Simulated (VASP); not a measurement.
Crystal: Ca2TiN2.

```
CELL_PARAMETERS angstrom
3.62879 0.00000 0.00000
-1.81440 3.14263 0.00000
0.00000 0.00000 8.57165
ATOMIC_POSITIONS crystal
Ca 0.00000 0.00000 0.78222
Ca 0.00000 0.00000 0.21778
Ti 0.00000 0.00000 0.50000
N 0.33333 0.66667 0.00000
N 0.66667 0.33333 0.00000
```

The cell was built by a generator and needn't be a form met in nature.

```yaml
Program: VASP 6.6.1
Task: relaxation of cell and atoms
Functional: PBE
Potentials_or_basis: VASP PAW PBE potentials, release 64 (Ca_sv, Ti_sv, N)
Cutoff: 520 eV
k_mesh: 4 × 4 × 2
Occupations: gaussian, width 0.15 eV
Spin: no spin polarisation
```

At the start: pressure -6.3 GPa; volume 19.55 Å³/atom.

Task: How do energy, volume and symmetry change on relaxing?

Result: Over 9 steps the energy falls by 542.6 meV/atom and the volume is 18.49 Å³/atom (-5.4 %); space group P6/mmm (No. 191, to 0.05 Å).

Step by step:
```csv
step,energy change (eV),largest force (eV/Å),pressure (GPa),volume (Å³)
1,0.0000,3.9387,-6.31,97.75
2,-2.1930,1.9631,-0.35,86.70
3,-2.3231,1.4013,3.05,83.80
4,-2.3248,1.2471,3.98,83.07
5,-2.5885,0.7372,1.72,87.39
6,-2.7027,0.0751,-0.82,94.94
7,-2.7113,0.0944,-0.46,93.37
8,-2.7114,0.1113,-0.47,93.16
9,-2.7131,0.0509,0.37,92.47
```

Final structure:
```yaml
crystal:
  lattice:
    - [3.38090, 0.00000, 0.00000]
    - [-1.69045, 2.92795, 0.00000]
    - [0.00000, 0.00000, 9.34089]
  atoms:
    - { symbol: Ca, position: [0.00000, 0.00000, 0.83372] }
    - { symbol: Ca, position: [0.00000, 0.00000, 0.16628] }
    - { symbol: Ti, position: [0.00000, 0.00000, 0.50000] }
    - { symbol: N, position: [0.33333, 0.66667, 0.00000] }
    - { symbol: N, position: [0.66667, 0.33333, 0.00000] }
```

Caveat: the k mesh is coarse (spacing up to 0.50 Å⁻¹), so the values aren't converged.

Time and hardware: the PBE cell relaxation behind this (5 atoms in its input) took 94 s on one MPI rank of Intel Xeon 6975P-C (Granite Rapids). Launch command: `mpirun -np 1 vasp_std > vasp.out`. The host was shared, so the time is rough.
